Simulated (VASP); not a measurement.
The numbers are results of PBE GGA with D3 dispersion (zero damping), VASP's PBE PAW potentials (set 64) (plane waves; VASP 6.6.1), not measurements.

The input files of a VASP run:

### KPOINTS
```
k-points along high-symmetry lines
15
Line-mode
Reciprocal
  0.000000   0.000000   0.000000 ! GAMMA
  0.000000   0.500000   0.000000 ! X

  0.000000   0.500000   0.000000 ! X
  0.500000   0.500000   0.000000 ! M

  0.500000   0.500000   0.000000 ! M
  0.000000   0.000000   0.000000 ! GAMMA

  0.000000   0.000000   0.000000 ! GAMMA
  0.500000   0.500000   0.500000 ! R

  0.500000   0.500000   0.500000 ! R
  0.000000   0.500000   0.000000 ! X

  0.500000   0.500000   0.500000 ! R
  0.500000   0.500000   0.000000 ! M
```

### POSCAR
```
Ni3Fe
1
    3.5056248483     0.0000000000     0.0000000000
    0.0000000000     3.5056248483     0.0000000000
    0.0000000000     0.0000000000     3.5056248483
Fe Ni
1 3
Direct
  0.0000000000   0.0000000000   0.0000000000
  0.0000000000   0.5000000000   0.5000000000
  0.5000000000   0.0000000000   0.5000000000
  0.5000000000   0.5000000000   0.0000000000
```

INCAR:
```
IVDW  =  11
LASPH  =  .TRUE.   # aspherical one-centre terms
LREAL  =  .FALSE.   # projection in real space or not
LORBIT  =  11   # lm-projected
ICHARG  =  11   # fixed density
LCHARG  =  .FALSE.
LWAVE  =  .FALSE.
ISMEAR  =  0   # Gaussian
NELM  =  100
SIGMA  =  0.05   # width (eV)
SYSTEM  =  Ni3Fe
PREC  =  Accurate
ALGO  =  Normal
ENCUT  =  520   # plane-wave cut-off (eV)
EDIFF  =  1E-7   # SCF stop (eV)
ISPIN  =  2   # spin-polarised
GGA  =  PE
MAGMOM  =  2.9 3*0.6
LMAXMIX  =  4   # l cut-off of mixed one-centre charges
```

POTCAR, in this order: Fe Ni (PBE.64 set). Program: vasp_std. Read from the step before: CHGCAR.

Output of the run:

OSZICAR:
```
       N       E                     dE             d eps       ncg     rms          rms(c)
DAV:   1     0.235108819381E+03    0.23511E+03   -0.17821E+04  9240   0.219E+03
DAV:   2    -0.107666053823E+02   -0.24588E+03   -0.23721E+03  9056   0.367E+02
DAV:   3    -0.231122808772E+02   -0.12346E+02   -0.11691E+02  9252   0.113E+02
DAV:   4    -0.232816531869E+02   -0.16937E+00   -0.16886E+00 10008   0.131E+01
DAV:   5    -0.232866936569E+02   -0.50405E-02   -0.50399E-02 12361   0.179E+00
DAV:   6    -0.232868140653E+02   -0.12041E-03   -0.12041E-03 10754   0.258E-01
DAV:   7    -0.232868171653E+02   -0.31001E-05   -0.30987E-05 12629   0.361E-02
DAV:   8    -0.232868172054E+02   -0.40036E-07   -0.41029E-07  7941   0.436E-03
   1 F= -.24806685E+02 E0= -.24804276E+02  d E =-.481789E-02  mag=     4.6558
```

### OUTCAR
```



 magnetization (x)

# of ion       s       p       d       tot
------------------------------------------
    1        0.010   0.005   2.852   2.868
    2       -0.019  -0.036   0.730   0.675
    3       -0.019  -0.036   0.730   0.675
    4       -0.019  -0.036   0.730   0.675
--------------------------------------------------
tot         -0.048  -0.103   5.044   4.893
```
(Selected blocks of OUTCAR.)

OUTCAR:
```
 val. band max:        9.0859752908   @ k =   0.5000   0.5000   0.3929

 cond. band min:       9.0959423610   @ k =   0.3214   0.3214   0.3214



 spin component 1

 k-point     1 :       0.0000    0.0000    0.0000
  band No.  band energies     occupation
      1      -0.2754      1.00000
      2       3.5473      1.00000
      3       3.5473      1.00000
      4       4.2034      1.00000
      5       4.3121      1.00000
      6       4.3121      1.00000
      7       4.3121      1.00000
      8       6.2603      1.00000
      9       6.2603      1.00000
     10       6.2603      1.00000
     11       7.3443      1.00000
     12       7.3443      1.00000
     13       8.1923      1.00000
     14       8.1923      1.00000
     15       8.2286      1.00000
     16       8.3450      1.00000
     17       8.3450      1.00000
     18       8.3450      1.00000
     19       8.4178      1.00000
     20       8.4178      1.00000
     21       8.4178      1.00000
     22      11.2960      0.00000
     23      11.2960      0.00000
     24      11.2960      0.00000
     25      18.1735      0.00000

 k-point     2 :       0.0000    0.0357    0.0000
  band No.  band energies     occupation
      1      -0.2584      1.00000
      2       3.5532      1.00000
      3       3.5556      1.00000
      4       4.2098      1.00000
      5       4.3173      1.00000
      6       4.3181      1.00000
      7       4.3181      1.00000
      8       6.2539      1.00000
      9       6.2650      1.00000
     10       6.2650      1.00000
     11       7.3378      1.00000
     12       7.3463      1.00000
     13       8.1845      1.00000
     14       8.1886      1.00000
     15       8.2230      1.00000
     16       8.3136      1.00000
     17       8.3136      1.00000
     18       8.3450      1.00000
     19       8.3963      1.00000
     20       8.3963      1.00000
     21       8.4179      1.00000
     22      11.2016      0.00000
...
```

The density is held fixed in this step, so its total energy and stress have no physical meaning. The occupations are summed over the k-points of the path alone, so the printed moments aren't those of the self-consistent state. The crystal is a metal: the small distance between the printed band edges comes from the sampling and is no gap.

The compound is Ni3Fe in the L1_2 structure. It was relaxed first.
